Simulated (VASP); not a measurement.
Na3Cd8W (a cell with a defect): single point with PBE

Na3Cd8W (a cell with a defect):

```xyz
12
Lattice="-4.1210 -0.0099 4.1066 4.1139 -0.0062 4.0995 0.0037 8.2162 -0.0161" Properties=species:S:1:pos:R:3 pbc="T T T"
Cd    0.9738    4.9443    1.1386
Cd    1.0032    1.1001    5.1619
Cd    1.0475    7.0777    2.9895
Cd   -3.0571    3.1015    3.2117
Cd   -1.0646    2.9549    1.0076
Cd   -0.8290    7.1056    5.0098
Cd    2.8199    5.3108    3.0371
Cd   -1.0160    1.2380    2.9772
Na    4.1739    8.0596    4.1642
Na    2.1261    2.4257    2.0440
Na   -1.9539    6.0518    2.5902
W     0.0253    4.0273    4.0534
```

The cell was built by a generator and needn't be a form met in nature.

```json
{
  "Program": "VASP 6.6.1",
  "Task": "single point",
  "Functional": "PBE",
  "Potentials or basis": "VASP PAW PBE potentials, release 64 (Cd, Na_pv, W_sv)",
  "Cutoff": "520 eV",
  "k mesh": "3 × 3 × 2",
  "Occupations": "gaussian, width 0.1 eV",
  "Spin": "no spin polarisation",
  "Dipole correction": "no",
  "Further INCAR settings": "ALGO = Fast; EDIFF = 1e-06; NBANDS = 78"
}
```

```json
{
 "Pressure": "2.2 GPa",
 "Largest force": "3.033 eV/Å",
 "Band gap on the k mesh": "none (metal or under the smearing width)"
}
```

Forces in eV/Å, atoms in the order of the input:
```
Cd  -0.500  0.217 -0.249
Cd  -0.658  0.086 -0.487
Cd  -1.203  1.577  0.151
Cd  -0.071  0.405 -0.708
Cd  -0.265  1.419 -0.702
Cd  -0.129 -0.277  0.442
Cd   2.089 -1.955  1.009
Cd   0.907 -0.945  1.414
Na  -0.093  0.218 -0.057
Na   0.112 -0.689  0.120
Na  -0.297 -0.065 -0.943
W    0.109  0.009  0.009
```

Stress tensor (GPa, compression positive):
```
 1.73 -0.87  0.56
-0.87  2.82  0.22
 0.56  0.22  2.05
```

Levels at points of the mesh, in eV from the Fermi level:
| k point | band 63 | band 64 | band 65 | band 66 | band 67 | band 68 | band 69 | band 70 |
| --- | --- | --- | --- | --- | --- | --- | --- | --- |
| (0.00, 0.00, 0.00) | -1.03 | -0.63 | -0.38 | -0.25 | 0.37 | 0.46 | 0.54 | 1.60 |
| (0.00, 0.00, 0.50) | -1.31 | -0.85 | -0.54 | -0.09 | 0.33 | 0.44 | 1.35 | 1.63 |

Run time: 2.2 min on 1 thread of Intel(R) Xeon(R) 6975P-C (Granite Rapids), with other jobs on the host, peak memory 0.47 GiB.

Caveat: the k mesh is coarse (spacing up to 0.38 Å⁻¹), so the values aren't converged. The run has no spin-orbit coupling, so splittings on W are missing.
